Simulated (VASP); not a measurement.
All values below come from PBE GGA, VASP's PBE PAW potentials (set 64) (plane waves; VASP).

VASP ran on this input.

File POSCAR:
```
SrTe
4.6234520
  0.0000000000   0.7071067246   0.7071067246
  0.7071067246   0.0000000000   0.7071067246
  0.7071067246   0.7071067246   0.0000000000
Sr Te
1 1
Direct
  0.0000000000   0.0000000000   0.0000000000
  0.5000000000   0.5000000000   0.5000000000
```

**INCAR**
```
# general
SYSTEM  = SrTe
PREC    = Accurate
ENCUT   = 300
LREAL   = .FALSE.
LASPH   = .TRUE.

# electronic loop
EDIFF   = 1E-6
NELM    = 100
ALGO    = Normal
LMAXMIX = 4

# smearing
ISMEAR  = -1
SIGMA   = 0.01

# functional
GGA     = PE

# ions
ISIF    = 2

# output
LWAVE   = .FALSE.
LCHARG  = .FALSE.
```

File KPOINTS:
```
Regular mesh
0
Gamma
  9 9 9
```

POTCAR, in this order: Sr_sv Te (PBE.64 set). Program: vasp_std.

What VASP printed:

### OUTCAR
```
 ion  position               nearest neighbor table
   1  0.000  0.000  0.000-   2 3.27   2 3.27   2 3.27   2 3.27   2 3.27   2 3.27
   2  0.500  0.500  0.500-   1 3.27   1 3.27   1 3.27   1 3.27   1 3.27   1 3.27
  LATTYP: Found a face centered cubic cell.
 ALAT       =     6.5385480000
 Subroutine PRICEL returns:
 Original cell was already a primitive cell.
 Subroutine GETGRP returns: Found 48 space group operations
The static configuration has the point symmetry O_h .
The dynamic configuration has the point symmetry O_h .
 Subroutine INISYM returns: Found 48 space group operations
 Subroutine IBZKPT returns following result:
 Found     35 irreducible k-points:

 Following reciprocal coordinates:
            Coordinates               Weight
  0.000000  0.000000  0.000000      1.000000
  0.111111  0.000000  0.000000      8.000000
  0.222222  0.000000  0.000000      8.000000
  0.333333  0.000000  0.000000      8.000000
  0.444444  0.000000  0.000000      8.000000
  0.111111  0.111111  0.000000      6.000000
  0.222222  0.111111  0.000000     24.000000
  0.333333  0.111111  0.000000     24.000000
  0.444444  0.111111  0.000000     24.000000
 -0.444444  0.111111  0.000000     24.000000
 -0.333333  0.111111  0.000000     24.000000
 -0.222222  0.111111  0.000000     24.000000
 -0.111111  0.111111  0.000000     12.000000
  0.222222  0.222222  0.000000      6.000000
  0.333333  0.222222  0.000000     24.000000
  0.444444  0.222222  0.000000     24.000000
 -0.444444  0.222222  0.000000     24.000000
 -0.333333  0.222222  0.000000     24.000000
 -0.222222  0.222222  0.000000     12.000000
  0.333333  0.333333  0.000000      6.000000
  0.444444  0.333333  0.000000     24.000000
 -0.444444  0.333333  0.000000     24.000000
 -0.333333  0.333333  0.000000     12.000000
  0.444444  0.444444  0.000000      6.000000
...
```

OSZICAR:
```
       N       E                     dE             d eps       ncg     rms          rms(c)
DAV:   1     0.548184258594E+02    0.54818E+02   -0.51549E+03   840   0.756E+02
DAV:   2    -0.510655023405E+01   -0.59925E+02   -0.56081E+02  1024   0.170E+02
DAV:   3    -0.817992736539E+01   -0.30734E+01   -0.30513E+01  1212   0.360E+01
DAV:   4    -0.829041317169E+01   -0.11049E+00   -0.11040E+00  1196   0.696E+00
DAV:   5    -0.829204307183E+01   -0.16299E-02   -0.16297E-02  1184   0.848E-01    0.171E+01
DAV:   6    -0.820685457244E+01    0.85188E-01   -0.16086E-01  1020   0.238E+00    0.103E+01
DAV:   7    -0.821072065462E+01   -0.38661E-02   -0.18780E-01  1144   0.288E+00    0.819E-01
DAV:   8    -0.820992969547E+01    0.79096E-03   -0.22638E-02  1008   0.761E-01    0.278E-01
DAV:   9    -0.821020372147E+01   -0.27403E-03   -0.84806E-04  1116   0.235E-01    0.882E-02
DAV:  10    -0.821035436106E+01   -0.15064E-03   -0.11738E-04  1004   0.745E-02    0.241E-02
DAV:  11    -0.821038119841E+01   -0.26837E-04   -0.30943E-05  1068   0.397E-02    0.168E-02
DAV:  12    -0.821038046589E+01    0.73252E-06   -0.93376E-07   916   0.561E-03
   1 F= -.82103805E+01 E0= -.82103805E+01  d E =-.369516E-14
```

**OUTCAR**
```
------------------------ aborting loop because EDIFF is reached ----------------------------------------
  FORCE on cell =-STRESS in cart. coord.  units (eV):
  Direction    XX          YY          ZZ          XY          YZ          ZX
  --------------------------------------------------------------------------------------
  Total        1.3920094      1.3920094      1.3920094     -0.0000000     -0.0000000      0.0000000
  in kB       31.9130860     31.9130860     31.9130860     -0.0000000     -0.0000000      0.0000000
  external PRESSURE =      31.9130860 kB  Pullay stress =       0.0000000 kB
  volume of cell :       69.88
      direct lattice vectors                 reciprocal lattice vectors
     0.000000000  3.269274000  3.269274000    -0.152939154  0.152939154  0.152939154
     3.269274000  0.000000000  3.269274000     0.152939154 -0.152939154  0.152939154
     3.269274000  3.269274000  0.000000000     0.152939154  0.152939154 -0.152939154
 POSITION                                       TOTAL-FORCE (eV/Angst)
 -----------------------------------------------------------------------------------
      0.00000      0.00000      0.00000         0.000000     -0.000000      0.000000
      3.26927      3.26927      3.26927        -0.000000      0.000000     -0.000000
 -----------------------------------------------------------------------------------
    total drift:                                0.000000      0.000000      0.000000
  FREE ENERGIE OF THE ION-ELECTRON SYSTEM (eV)
  ---------------------------------------------------
  free  energy   TOTEN  =        -8.2103804659 eV

  energy  without entropy=       -8.2103804659  energy(sigma->0) =       -8.21038047
```
(Selected blocks of OUTCAR.)

OUTCAR:
```
 val. band max:        3.2665259808   @ k =   0.0000   0.0000   0.0000

 cond. band min:       4.8395235399   @ k =   0.4444   0.4444   0.0000


 Fermi energy:         3.5381734552

 k-point     1 :       0.0000    0.0000    0.0000
  band No.  band energies     occupation
      1     -31.2795      2.00000
      2     -13.2878      2.00000
      3     -13.2878      2.00000
      4     -13.2878      2.00000
      5      -6.8951      2.00000
      6       3.2665      2.00000
      7       3.2665      2.00000
      8       3.2665      2.00000
      9       6.3707      0.00000
     10       6.4756      0.00000
     11       6.4756      0.00000
     12       6.4756      0.00000

 k-point     2 :       0.1111    0.0000    0.0000
  band No.  band energies     occupation
      1     -31.2788      2.00000
      2     -13.3082      2.00000
      3     -13.2885      2.00000
      4     -13.2885      2.00000
      5      -6.8150      2.00000
      6       2.6765      2.00000
      7       3.0575      2.00000
      8       3.0575      2.00000
      9       6.4262      0.00000
     10       6.6552      0.00000
     11       6.6552      0.00000
     12       7.0970      0.00000

 k-point     3 :       0.2222    0.0000    0.0000
  band No.  band energies     occupation
      1     -31.2770      2.00000
      2     -13.3589      2.00000
      3     -13.2903      2.00000
      4     -13.2903      2.00000
      5      -6.6039      2.00000
      6       1.6540      2.00000
      7       2.6374      2.00000
      8       2.6374      2.00000
      9       6.4577      0.00000
     10       7.1109      0.00000
     11       7.1109      0.00000
     12       8.4028      0.00000

 k-point     4 :       0.3333    0.0000    0.0000
  band No.  band energies     occupation
      1     -31.2750      2.00000
      2     -13.4148      2.00000
      3     -13.2926      2.00000
      4     -13.2926      2.00000
      5      -6.3463      2.00000
      6       0.7847      2.00000
...
```

At this cut-off the stress carries a Pulay error, which pulls relaxed volumes low. Unless said otherwise, spin-orbit coupling is left out, though it shifts the bands of the heavy elements here.

The structure is a typed SrTe crystal (Fm-3m). The cell was not relaxed at this level, and its volume differs by -5.9 % from the start's.
